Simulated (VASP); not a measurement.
# Mg2CdO3 (P-4m2) in VASP: a series of runs

The runs below take Mg2CdO3 through relaxation of cell and atoms, with PBE.

Everything below comes from runs of VASP 6.6.1. Logs are shortened: lines on timing, memory, paths and dates and some standing lists are left out, and cuts for length are marked.

## 1. Starting point

The structure is tetragonal, space group P-4m2 (No. 115). Conventional cell: a = 3.854 Å, b = 3.854 Å, c = 6.312 Å, α = 90.00°, β = 90.00°, γ = 90.00°. Mg (site symmetry 2mm) has 3 O at 1.99 to 2.16 Å as nearest neighbours. Cd (site symmetry -4m2) has 4 O at 2.73 Å as nearest neighbours. Around O (site symmetry -4m2) lie 2 Mg at 1.99 Å. O (site symmetry 2mm) is surrounded by 4 Mg at 2.16 to 2.35 Å.

The cell was built by a generator and needn't be a form met in nature.

## 2. Relaxation of cell and atoms, PBE

The input, INCAR:

```
  ALGO = Fast
  EDIFF = 1E-4
  EDIFFG = -0.08
  ENCUT = 520
  GGA = PE
  IBRION = 2
  ISIF = 3
  ISMEAR = 0
  LASPH = T
  LCHARG = F
  LREAL = F
  LWAVE = F
  NELM = 60
  NSW = 24
  PREC = Normal
  SIGMA = 0.15
```

The input, KPOINTS:

```
k-points
0
Gamma
  4 4 2
```

The input, POSCAR:

```
Mg2CdO3
1.0
    3.8542170100      0.0000000000      0.0000000000
    0.0000000000      3.8542170100      0.0000000000
    0.0000000000      0.0000000000      6.3123926700
Mg Cd O
2 1 3
Direct
    0.5000000000      0.5000000000      0.3156147100
    0.5000000000      0.5000000000      0.6843852900
    0.0000000000      0.0000000000      0.0000000000
    0.5000000000      0.5000000000      0.0000000000
    0.0000000000      0.5000000000      0.5289933700
    0.5000000000      0.0000000000      0.4710066300
```

Potentials or basis: VASP PAW PBE potentials, release 64 (Mg, Cd, O).

Command:

```sh
$ cat potpaw_PBE.64/Mg/POTCAR potpaw_PBE.64/Cd/POTCAR potpaw_PBE.64/O/POTCAR > POTCAR
$ mpirun -np 1 vasp_std > vasp.out
```

OUTCAR:

```text
EDIFF = 1E-4
   EDIFFG = -0.08
   ENCUT = 520
   GGA = PE
   IBRION = 2
   ISIF = 3
   ISMEAR = 0
   LASPH = T
   LREAL = F
   NELM = 60
   NSW = 24
   PREC = Normal

 ion  position               nearest neighbor table
   1  0.500  0.500  0.316-   4 1.99   6 2.16   6 2.16   2 2.33   5 2.35   5 2.35   3 3.38   3 3.38
                             3 3.38   3 3.38
   2  0.500  0.500  0.684-   4 1.99   5 2.16   5 2.16   1 2.33   6 2.35   6 2.35   3 3.38   3 3.38
                             3 3.38   3 3.38
   3  0.000  0.000  0.000-   4 2.73   4 2.73   4 2.73   4 2.73   2 3.38   2 3.38   1 3.38   2 3.38
                             1 3.38   1 3.38   2 3.38   1 3.38
   4  0.500  0.500  0.000-   1 1.99   2 1.99   3 2.73   3 2.73   3 2.73   3 2.73
   5  0.000  0.500  0.529-   2 2.16   2 2.16   1 2.35   1 2.35
   6  0.500  0.000  0.471-   1 2.16   1 2.16   2 2.35   2 2.35

  LATTYP: Found a simple tetragonal cell.
 ALAT       =     3.8542170100
 C/A-ratio  =     1.6377885972

  Lattice vectors:

 A1 = (   3.8542170100,   0.0000000000,   0.0000000000)
 A2 = (   0.0000000000,   3.8542170100,   0.0000000000)
 A3 = (   0.0000000000,   0.0000000000,   6.3123926700)

Analysis of symmetry for initial positions (statically):
=====================================================================
 Subroutine PRICEL returns:
 Original cell was already a primitive cell.

 Routine SETGRP: Setting up the symmetry group for a
 simple tetragonal supercell.

 Subroutine GETGRP returns: Found  8 space group operations
 (whereof  8 operations were pure point group operations)
 out of a pool of 16 trial point group operations.

The static configuration has the point symmetry D_2d.

Analysis of symmetry for dynamics (positions and initial velocities):
=====================================================================
 Subroutine PRICEL returns:
 Original cell was already a primitive cell.

 Routine SETGRP: Setting up the symmetry group for a
 simple tetragonal supercell.

 Subroutine GETGRP returns: Found  8 space group operations
 (whereof  8 operations were pure point group operations)
 out of a pool of 16 trial point group operations.

The dynamic configuration has the point symmetry D_2d.

 Subroutine INISYM returns: Found  8 space group operations
 (whereof  8 operations are pure point group operations),
 and found     1 'primitive' translations

----------------------------------------------------------------------------------------

                                     Primitive cell

  volume of cell :      93.7705

  direct lattice vectors                    reciprocal lattice vectors
     3.854217010  0.000000000  0.000000000     0.259456070  0.000000000  0.000000000
     0.000000000  3.854217010  0.000000000     0.000000000  0.259456070  0.000000000
     0.000000000  0.000000000  6.312392670     0.000000000  0.000000000  0.158418535

  length of vectors
     3.854217010  3.854217010  6.312392670     0.259456070  0.259456070  0.158418535

  position of ions in fractional coordinates (direct lattice)
     0.500000000  0.500000000  0.315614710
     0.500000000  0.500000000  0.684385290
     0.000000000  0.000000000  0.000000000
     0.500000000  0.500000000  0.000000000
     0.000000000  0.500000000  0.528993370
     0.500000000  0.000000000  0.471006630

  ion indices of the primitive-cell ions
   primitive index   ion index
                 1           1
                 2           2
                 3           3
                 4           4
                 5           5
                 6           6

----------------------------------------------------------------------------------------

 KPOINTS: k-points

Automatic generation of k-mesh.
 Grid dimensions read from file:
 generate k-points for:    4    4    2

 Generating k-lattice:

  Cartesian coordinates                     Fractional coordinates (reciprocal lattice)
     0.064864018  0.000000000  0.000000000     0.250000000  0.000000000  0.000000000
     0.000000000  0.064864018  0.000000000     0.000000000  0.250000000  0.000000000
     0.000000000  0.000000000  0.079209268     0.000000000  0.000000000  0.500000000

  Length of vectors
     0.064864018  0.064864018  0.079209268

  Shift w.r.t. Gamma in fractional coordinates (k-lattice)
     0.000000000  0.000000000  0.000000000

 Subroutine IBZKPT returns following result:
 ===========================================

 Found     12 irreducible k-points:

 Following reciprocal coordinates:
            Coordinates               Weight
  0.000000  0.000000  0.000000      1.000000
  0.250000  0.000000  0.000000      4.000000
  0.500000  0.000000  0.000000      2.000000
  0.250000  0.250000  0.000000      4.000000
  0.500000  0.250000  0.000000      4.000000
  0.500000  0.500000  0.000000      1.000000
  0.000000  0.000000  0.500000      1.000000
  0.250000  0.000000  0.500000      4.000000
  0.500000  0.000000  0.500000      2.000000
  0.250000  0.250000  0.500000      4.000000
  0.500000  0.250000  0.500000      4.000000
  0.500000  0.500000  0.500000      1.000000
   k-points           NKPTS =     12   k-points in BZ     NKDIM =     12   number of bands    NBANDS=     21
   number of dos      NEDOS =    301   number of ions     NIONS =      6
   total plane-waves  NPLWV =  20736
   dimension x,y,z NGX =    24 NGY =   24 NGZ =   36
   dimension x,y,z NGXF=    48 NGYF=   48 NGZF=   72
   ions per type =               2   1   3
   NGX,Y,Z   is equivalent  to a cutoff of  10.35, 10.35,  9.48 a.u.
   NGXF,Y,Z  is equivalent  to a cutoff of  20.70, 20.70, 18.96 a.u.
 SYSTEM =  unknown system
   PREC   = normal    normal or accurate (medium, high low for compatibility)
   ISTART =      0    job   : 0-new  1-cont  2-samecut
   ICHARG =      2    charge: 1-file 2-atom 10-const
   ISPIN  =      1    spin polarized calculation?
   LNONCOLLINEAR =      F non collinear calculations
   LSORBIT =      F    spin-orbit coupling
   LASPH  =      T    aspherical Exc in radial PAW
   ENCUT  =  520.0 eV  38.22 Ry    6.18 a.u.   7.17  7.17 11.74*2*pi/ulx,y,z
   NELM   =     60;   NELMIN=  2; NELMDL= -5     # of ELM steps
   EDIFF  = 0.1E-03   stopping-criterion for ELM
   LREAL  =      F    real-space projection
   EDIFFG = -.8E-01   stopping-criterion for IOM
   NSW    =     24    number of steps for IOM
   IBRION =      2    ionic relax: 0-MD 1-quasi-New 2-CG
   NFREE  =      1    steps in history (QN), initial steepest desc. (CG)
   ISIF   =      3    stress and relaxation
   ISYM   =      2    0-nonsym 1-usesym 2-fastsym
   POTIM  = 0.5000    time-step for ionic-motion
   TEBEG  =    0.0;   TEEND  =   0.0 temperature during run
   PSTRESS=    0.0 pullay stress
   NELECT =      34.0000    total number of electrons
   NUPDOWN=      -1.0000    fix difference up-down
   EMIN   =  10.00;   EMAX   =-10.00  energy-range for DOS
   EFERMI =   0.00;   METHOD = LEGACY
   ISMEAR =     0;   SIGMA  =   0.15  broadening in eV -4-tet -1-fermi 0-gaus
   EFERMI_NEDOS =   21; number of points for ismear=-14 and -15
   IALGO  =     68    algorithm
   IMIX   =      4    mixing-type and parameters
     AMIX     =   0.40;   BMIX     =  1.00
     AMIX_MAG =   1.60;   BMIX_MAG =  1.00
  volume/ion in A,a.u.               =      15.63       105.47
  Fermi-wavevector in a.u.,A,eV,Ry     =   1.167380  2.206029 18.541703  1.362777
  Thomas-Fermi vector in A             =   2.303881
   LORBIT       =      0    0 simple, 1 ext, 2 COOP (PROOUT), +10 PAW based schemes
   GGA     = PE    functional components
   LHFCALC =     F    Hartree Fock is set to
   AEXX    =    0.0000 exact exchange contribution
   IVDW    =     0    specifies the selected vdW correction
   LEPSILON=     F    determine dielectric tensor
   LRPA    =     F    only Hartree local field effects (RPA)
 conjugate gradient relaxation of ions
 non-spin polarized calculation
 RMM-DIIS sequential band-by-band and
 Gauss-broadening in eV      SIGMA  =   0.15
  energy-cutoff  :      520.00
  volume of cell :       93.77
 maximum number of plane-waves:      2544
   NGX = 15   NGY = 15   NGZ = 23

--------------------------------------- Ionic step        1  -------------------------------------------

 number of electron      34.0000079 magnetization

 Free energy of the ion-electron system (eV)
  ---------------------------------------------------
  ext. energy  EPLUGINS =         0.00000000
  ---------------------------------------------------
  free energy    TOTEN  =       -25.94083881 eV

  energy without entropy =      -25.88198201  energy(sigma->0) =      -25.91141041

 E-fermi :   1.3550     XC(G=0):  -9.3957

 val. band max:        1.3210536523   @ k =   0.5000   0.2500   0.5000
 cond. band min:       1.3857092750   @ k =   0.5000   0.2500   0.0000
 fundamental gap:      0.0646556227
 Fermi energy:         1.3550486690

 k-point     1 :       0.0000    0.0000    0.0000
  band No.  band energies     occupation
      1     -16.4659      2.00000
      2     -15.4116      2.00000
      3     -14.1791      2.00000
      4      -7.2092      2.00000
      5      -7.1135      2.00000
      6      -7.1135      2.00000
[... 390 lines left out ...]
  FREE ENERGIE OF THE ION-ELECTRON SYSTEM (eV)
  ---------------------------------------------------
  free  energy   TOTEN  =       -26.4836118403 eV

  energy  without entropy=      -26.4325308893  energy(sigma->0) =      -26.45807136

[... ionic steps 4 to 7 ...]

--------------------------------------- Ionic step        8  -------------------------------------------

 number of electron      33.9999997 magnetization

------------------------ aborting loop because EDIFF is reached ----------------------------------------

  FORCE on cell =-STRESS in cart. coord.  units (eV):
  Direction    XX          YY          ZZ          XY          YZ          ZX
  --------------------------------------------------------------------------------------
  -------------------------------------------------------------------------------------
  Total        0.0638035      0.0638035     -0.1523944      0.0000000      0.0000000     -0.0000000
  in kB        1.2696460      1.2696460     -3.0325421      0.0000000      0.0000000     -0.0000000
  external PRESSURE =      -0.1644167 kB  Pullay stress =       0.0000000 kB
[... 65 lines left out ...]
  energy  without entropy=      -26.4626839952  energy(sigma->0) =      -26.48732511

--------------------------------------- Ionic step       10  -------------------------------------------

 number of electron      33.9999997 magnetization

 Free energy of the ion-electron system (eV)
  ---------------------------------------------------
  ext. energy  EPLUGINS =         0.00000000
  ---------------------------------------------------
  free energy    TOTEN  =       -26.51109379 eV

  energy without entropy =      -26.46144202  energy(sigma->0) =      -26.48626790

 E-fermi :   2.6759     XC(G=0): -10.1084

 val. band max:        2.6238425088   @ k =   0.5000   0.2500   0.5000
 cond. band min:       2.6941755041   @ k =   0.5000   0.2500   0.0000
 fundamental gap:      0.0703329952
 Fermi energy:         2.6759267295

 k-point     1 :       0.0000    0.0000    0.0000
  band No.  band energies     occupation
      1     -16.1442      2.00000
      2     -14.9502      2.00000
      3     -13.0988      2.00000
      4      -6.3692      2.00000
      5      -6.1543      2.00000
      6      -6.1543      2.00000
[... 310 lines left out ...]
  FREE ENERGIE OF THE ION-ELECTRON SYSTEM (eV)
  ---------------------------------------------------
  free  energy   TOTEN  =       -26.5110937861 eV

  energy  without entropy=      -26.4614420159  energy(sigma->0) =      -26.48626790

 reached required accuracy - stopping structural energy minimisation
```

It took 68 s on 1 thread of Intel Xeon Platinum 8259CL at 2.50GHz (Skylake/Cascade Lake), shared host; peak memory 0.17 GiB.

Results:

```
Free energy                            : -26.5111 eV
Relaxed volume                         : 13.37 Å³/atom
Relaxed cell                           : a = 3.585 Å, b = 3.585 Å, c = 6.242 Å, α = 90.00°, β = 90.00°, γ = 90.00°
Space group after relaxing (to 0.05 Å) : P-4m2 (No. 115)
Energy gained by relaxing              : 95.0 meV/atom
Ionic steps                            : 10
Pressure after relaxing                : 0.4 GPa
Largest force after relaxing           : 0.078 eV/Å
Band gap on the k mesh                 : none (metal or under the smearing width)
```

Forces on the atoms (eV/Å):
```
Mg   0.000  0.000 -0.066
Mg   0.000  0.000  0.066
Cd   0.000  0.000  0.000
O    0.000  0.000  0.000
O    0.000  0.000  0.078
O    0.000  0.000 -0.078
```

Stress tensor (GPa, compression positive):
```
0.26 0.00 0.00
0.00 0.26 0.00
0.00 0.00 0.61
```

Step by step:
| step | energy change (eV) | largest force (eV/Å) | pressure (GPa) | volume (Å³) |
| --- | --- | --- | --- | --- |
| 1 | 0.0000 | 0.2306 | -9.75 | 93.77 |
| 2 | -0.5380 | 0.4613 | -1.30 | 81.41 |
| 3 | -0.5428 | 0.5608 | 1.08 | 79.73 |
| 4 | -0.5437 | 0.5347 | 0.56 | 80.15 |
| 5 | -0.5681 | 0.1050 | 0.62 | 80.00 |
| 6 | -0.5681 | 0.1366 | 0.61 | 80.00 |
| 7 | -0.5711 | 0.0854 | -0.05 | 80.58 |
| 8 | -0.5711 | 0.0832 | -0.02 | 80.51 |
| 9 | -0.5711 | 0.0876 | -0.04 | 80.48 |
| 10 | -0.5703 | 0.0776 | 0.38 | 80.24 |

Final structure:
```
Mg Cd O
1.0
     3.58516    0.00000    0.00000
     0.00000    3.58516    0.00000
     0.00000    0.00000    6.24249
Mg Cd O
2 1 3
Direct
  0.50000 0.50000 0.31771
  0.50000 0.50000 0.68229
  0.00000 0.00000 0.00000
  0.50000 0.50000 0.00000
  0.00000 0.50000 0.53124
  0.50000 0.00000 0.46876
```

Levels at points of the mesh, in eV from the Fermi level:
| k point | band 14 | band 15 | band 16 | band 17 | band 18 | band 19 | band 20 | band 21 |
| --- | --- | --- | --- | --- | --- | --- | --- | --- |
| (0.00, 0.00, 0.00) | -3.21 | -3.17 | -1.69 | -0.15 | -0.15 | 3.44 | 5.68 | 8.19 |
| (0.50, 0.00, 0.00) | -2.70 | -2.26 | -1.46 | -1.29 | 1.57 | 1.71 | 2.94 | 7.20 |
| (0.50, 0.50, 0.00) | -2.49 | -2.49 | -0.58 | -0.09 | 0.50 | 4.01 | 4.58 | 4.58 |
| (0.00, 0.00, 0.50) | -3.53 | -1.79 | -1.32 | -0.15 | -0.15 | 1.61 | 7.41 | 8.33 |
| (0.50, 0.00, 0.50) | -2.64 | -2.46 | -1.61 | -1.28 | 1.72 | 2.21 | 2.48 | 6.09 |
| (0.50, 0.50, 0.50) | -2.34 | -2.34 | -0.68 | -0.61 | 0.79 | 4.85 | 5.08 | 5.08 |

Caveat: the k mesh is coarse (spacing up to 0.50 Å⁻¹), so the values aren't converged; the relaxation stopped at a loose force limit of 0.08 eV/Å, so its end isn't a converged minimum.

[end of part 1 of 2]
